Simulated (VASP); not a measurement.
Level of theory: PBE GGA, VASP's PBE PAW potentials (set 64) (plane waves; VASP 6.6.1).

VASP ran on this input.

POSCAR:
```
InSb
1
    0.0000000000     3.3166614348     3.3166614348
    3.3166614348    -0.0000000000     3.3166614348
    3.3166614348     3.3166614348    -0.0000000000
In Sb
1 1
Direct
  1.0000000000   1.0000000000   1.0000000000
  0.2500000000   0.2500000000   0.2500000000
```

**INCAR**
```
ALGO=Normal
EDIFF=1E-7
ENCUT=520
GGA=PE
ISIF=2
ISMEAR=-5
LASPH=.TRUE.
LCHARG=.TRUE.
LMAXMIX=4
LORBIT=11
LREAL=.FALSE.
LWAVE=.FALSE.
NEDOS=601
NELM=100
PREC=Accurate
SYSTEM=InSb
```

KPOINTS:
```
Automatic mesh
0
Gamma
11 11 11
0 0 0
```

POTCAR, in this order: In_d Sb (PBE.64 set). Program: vasp_std.

Output of the run:

**OUTCAR**
```
 ion  position               nearest neighbor table
   1  0.000  0.000  0.000-   2 2.87   2 2.87   2 2.87   2 2.87
   2  0.250  0.250  0.250-   1 2.87   1 2.87   1 2.87   1 2.87
  LATTYP: Found a face centered cubic cell.
 ALAT       =     6.6333228696
 Subroutine PRICEL returns:
 Original cell was already a primitive cell.
 Subroutine GETGRP returns: Found 24 space group operations
The static configuration has the point symmetry T_d .
The dynamic configuration has the point symmetry T_d .
 Subroutine INISYM returns: Found 24 space group operations
 Subroutine IBZKPT returns following result:
 Found     56 irreducible k-points:

 Following reciprocal coordinates:
            Coordinates               Weight
  0.000000  0.000000  0.000000      1.000000
  0.090909  0.000000  0.000000      8.000000
  0.181818  0.000000  0.000000      8.000000
  0.272727  0.000000  0.000000      8.000000
  0.363636  0.000000  0.000000      8.000000
  0.454545  0.000000  0.000000      8.000000
  0.090909  0.090909  0.000000      6.000000
  0.181818  0.090909  0.000000     24.000000
  0.272727  0.090909  0.000000     24.000000
...
```

File OSZICAR:
```
       N       E                     dE             d eps       ncg     rms          rms(c)
DAV:   1     0.109996577899E+03    0.11000E+03   -0.81150E+03  1456   0.135E+03
DAV:   2     0.616140455945E+00   -0.10938E+03   -0.10738E+03  1516   0.308E+02
DAV:   3    -0.683729531033E+01   -0.74534E+01   -0.74158E+01  1866   0.878E+01
DAV:   4    -0.704012378525E+01   -0.20283E+00   -0.20275E+00  1765   0.169E+01
DAV:   5    -0.704970207602E+01   -0.95783E-02   -0.95781E-02  2114   0.296E+00    0.372E+00
DAV:   6    -0.696085731480E+01    0.88845E-01   -0.17667E-01  1969   0.691E+00    0.216E+00
DAV:   7    -0.695080159308E+01    0.10056E-01   -0.66660E-02  1867   0.267E+00    0.607E-01
DAV:   8    -0.695197153367E+01   -0.11699E-02   -0.72829E-03  1866   0.112E+00    0.227E-01
DAV:   9    -0.695260692651E+01   -0.63539E-03   -0.88220E-04  1666   0.286E-01    0.716E-02
DAV:  10    -0.695268475426E+01   -0.77828E-04   -0.62892E-05  1809   0.620E-02    0.298E-02
DAV:  11    -0.695273164706E+01   -0.46893E-04   -0.85756E-05  1556   0.657E-02    0.186E-02
DAV:  12    -0.695273238318E+01   -0.73611E-06   -0.10796E-06  1768   0.797E-03    0.633E-03
DAV:  13    -0.695273318005E+01   -0.79687E-06   -0.17472E-06  1556   0.936E-03    0.288E-03
DAV:  14    -0.695273307611E+01    0.10394E-06   -0.35839E-08  1368   0.174E-03    0.996E-04
DAV:  15    -0.695273310493E+01   -0.28819E-07   -0.15415E-08   853   0.136E-03
   1 F= -.69527331E+01 E0= -.69527331E+01  d E =0.000000E+00
```

File OUTCAR:
```
------------------------ aborting loop because EDIFF is reached ----------------------------------------
  FORCE on cell =-STRESS in cart. coord.  units (eV):
  Direction    XX          YY          ZZ          XY          YZ          ZX
  --------------------------------------------------------------------------------------
  Total        0.0035567      0.0035567      0.0035567      0.0000000      0.0000000      0.0000000
  in kB        0.0780959      0.0780959      0.0780959      0.0000000      0.0000000      0.0000000
  external PRESSURE =       0.0780959 kB  Pullay stress =       0.0000000 kB
  volume of cell :       72.97
      direct lattice vectors                 reciprocal lattice vectors
     0.000000000  3.316661435  3.316661435    -0.150754007  0.150754007  0.150754007
     3.316661435  0.000000000  3.316661435     0.150754007 -0.150754007  0.150754007
     3.316661435  3.316661435  0.000000000     0.150754007  0.150754007 -0.150754007
  FREE ENERGIE OF THE ION-ELECTRON SYSTEM (eV)
  ---------------------------------------------------
  free  energy   TOTEN  =        -6.9527331049 eV

  energy  without entropy=       -6.9527331049  energy(sigma->0) =       -6.95273310

 total charge

# of ion       s       p       d       tot
------------------------------------------
    1        0.875   0.653   9.860  11.388
    2        1.143   1.296   0.017   2.456
--------------------------------------------------
tot          2.018   1.949   9.877  13.843
```
(Selected blocks of OUTCAR.)

For a metal the tetrahedron method with Blöchl corrections gives inexact stress and forces.

The compound is InSb in the zinc blende structure. It was relaxed first, which changed the volume by +7 %.
